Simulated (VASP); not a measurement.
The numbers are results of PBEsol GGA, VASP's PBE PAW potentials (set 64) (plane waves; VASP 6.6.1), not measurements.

VASP ran on this input.

### POSCAR
```
Ag2S
1
    0.0000000000     3.0429496149     3.0429496149
    3.0429496149     0.0000000000     3.0429496149
    3.0429496149     3.0429496149     0.0000000000
S Ag
1 2
Direct
  0.0000000000   0.0000000000   0.0000000000
  0.2500000000   0.2500000000   0.2500000000
  0.7500000000   0.7500000000   0.7500000000
```

### INCAR
```
ALGO = Normal
EDIFF = 1E-7
ENCUT = 400
GGA = PS
ISIF = 2
ISMEAR = -5
LASPH = .TRUE.
LCHARG = .TRUE.
LEFG = .TRUE.
LMAXMIX = 4
LORBIT = 11
LREAL = .FALSE.
LWAVE = .FALSE.
NEDOS = 601
NELM = 100
PREC = Accurate
SYSTEM = Ag2S
```

File KPOINTS:
```
Automatic mesh
0
Gamma
10 10 10
0 0 0
```

POTCAR, in this order: S Ag (PBE.64 set). Program: vasp_std.

Output

File OUTCAR:
```
 ion  position               nearest neighbor table
   1  0.000  0.000  0.000-   2 2.64   3 2.64   3 2.64   3 2.64   3 2.64   2 2.64   2 2.64   2 2.64
  LATTYP: Found a face centered cubic cell.
 ALAT       =     6.0858992298
 Subroutine PRICEL returns:
 Original cell was already a primitive cell.
 Subroutine GETGRP returns: Found 48 space group operations
The static configuration has the point symmetry O_h .
The dynamic configuration has the point symmetry O_h .
 Subroutine INISYM returns: Found 48 space group operations
 Subroutine IBZKPT returns following result:
 Found     47 irreducible k-points:

 Following reciprocal coordinates:
            Coordinates               Weight
  0.000000  0.000000  0.000000      1.000000
  0.100000  0.000000  0.000000      8.000000
  0.200000  0.000000  0.000000      8.000000
  0.300000  0.000000  0.000000      8.000000
  0.400000  0.000000  0.000000      8.000000
  0.500000  0.000000  0.000000      4.000000
  0.100000  0.100000  0.000000      6.000000
  0.200000  0.100000  0.000000     24.000000
  0.300000  0.100000  0.000000     24.000000
  0.400000  0.100000  0.000000     24.000000
...
```

OSZICAR:
```
       N       E                     dE             d eps       ncg     rms          rms(c)
DAV:   1     0.131701365899E+03    0.13170E+03   -0.12078E+04  1692   0.118E+03
DAV:   2    -0.694030726272E+01   -0.13864E+03   -0.13489E+03  1854   0.267E+02
DAV:   3    -0.115383813806E+02   -0.45981E+01   -0.45626E+01  1954   0.477E+01
DAV:   4    -0.115846363215E+02   -0.46255E-01   -0.46199E-01  1790   0.500E+00
DAV:   5    -0.115852357563E+02   -0.59943E-03   -0.59600E-03  1966   0.592E-01    0.114E+01
DAV:   6    -0.109373162879E+02    0.64792E+00   -0.25584E+00  1812   0.177E+01    0.833E+00
DAV:   7    -0.109357110379E+02    0.16053E-02   -0.20407E-01  1716   0.327E+00    0.412E+00
DAV:   8    -0.109262194054E+02    0.94916E-02   -0.12423E-02  1754   0.777E-01    0.490E-01
DAV:   9    -0.109256458110E+02    0.57359E-03   -0.13507E-03  1798   0.442E-01    0.154E-01
DAV:  10    -0.109256873742E+02   -0.41563E-04   -0.39533E-04  1770   0.121E-01    0.509E-02
DAV:  11    -0.109256834733E+02    0.39010E-05   -0.39697E-05  1902   0.544E-02    0.125E-02
DAV:  12    -0.109256839968E+02   -0.52353E-06   -0.41700E-06  1762   0.198E-02    0.680E-03
DAV:  13    -0.109256838688E+02    0.12803E-06   -0.51908E-07  1800   0.580E-03    0.149E-03
DAV:  14    -0.109256838811E+02   -0.12295E-07   -0.96240E-08  1084   0.197E-03
   1 F= -.10925684E+02 E0= -.10925684E+02  d E =0.000000E+00
```

**OUTCAR**
```
------------------------ aborting loop because EDIFF is reached ----------------------------------------
  FORCE on cell =-STRESS in cart. coord.  units (eV):
  Direction    XX          YY          ZZ          XY          YZ          ZX
  --------------------------------------------------------------------------------------
  Total       -0.0484129     -0.0484129     -0.0484129     -0.0000000     -0.0000000     -0.0000000
  in kB       -1.3764415     -1.3764415     -1.3764415     -0.0000000     -0.0000000     -0.0000000
  external PRESSURE =      -1.3764415 kB  Pullay stress =       0.0000000 kB
  volume of cell :       56.35
      direct lattice vectors                 reciprocal lattice vectors
     0.000000000  3.042949615  3.042949615    -0.164314255  0.164314255  0.164314255
     3.042949615  0.000000000  3.042949615     0.164314255 -0.164314255  0.164314255
     3.042949615  3.042949615  0.000000000     0.164314255  0.164314255 -0.164314255
  FREE ENERGIE OF THE ION-ELECTRON SYSTEM (eV)
  ---------------------------------------------------
  free  energy   TOTEN  =       -10.9256838811 eV

  energy  without entropy=      -10.9256838811  energy(sigma->0) =      -10.92568388

 total charge

# of ion       s       p       d       tot
------------------------------------------
    1        1.328   2.275   0.000   3.604
    2        0.319   0.263   9.258   9.840
    3        0.319   0.263   9.258   9.840
--------------------------------------------------
tot          1.966   2.802  18.515  23.283

 Electric field gradients after diagonalization (V/A^2)
 (convention: |V_zz| > |V_xx| > |V_yy|)
----------------------------------------------------------------------
 ion       V_xx      V_yy      V_zz     asymmetry (V_yy - V_xx)/ V_zz
----------------------------------------------------------------------
   1       0.001     0.001    -0.002       0.000
   2      -0.002    -0.002     0.004       0.000
   3      -0.002    -0.002     0.004       0.000
```
(Selected blocks of OUTCAR.)

For a metal the tetrahedron method with Blöchl corrections gives inexact stress and forces.

The structure was generated: Ag2S was put into the fluorite type (Fm-3m), which need not be its known phase. It was relaxed first.
